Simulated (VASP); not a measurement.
MgS (space group Fm-3m): the measured cell of entry 9008672 of the Crystallography Open Database is

```xyz
2
Lattice="0.0000 2.6016 2.6016 2.6016 0.0000 2.6016 2.6016 2.6016 0.0000" Properties=species:S:1:pos:R:3 pbc="T T T"
Mg     0.0000     0.0000     0.0000
S      2.6016     2.6016     2.6016
```

Computed with SCAN meta-GGA, VASP's PBE PAW potentials (set 64) (plane waves; VASP 6.6.1). Run with 400 eV cut-off, 10×10×10 Γ-centred mesh, tetrahedra with Blöchl corrections, potentials Mg S.

The calculation is for a static lattice at zero pressure; the measurement, whose temperature isn't given here, holds thermal and zero-point expansion. The entry's conditions were not checked, so it may have been measured under pressure.

Q: How far does the relaxed conventional cell lie from the measured one?

A: 
```csv
,measured,computed,difference
a (Å),5.203,5.184,-0.4 %
V (Å³/atom),17.61,17.42,-1.1 %
```

The structure comes from a measured MgS entry (Fm-3m) of the Crystallography Open Database, whose conditions weren't checked. It was relaxed first. Symmetry was kept, so distortions that lower it aren't found.
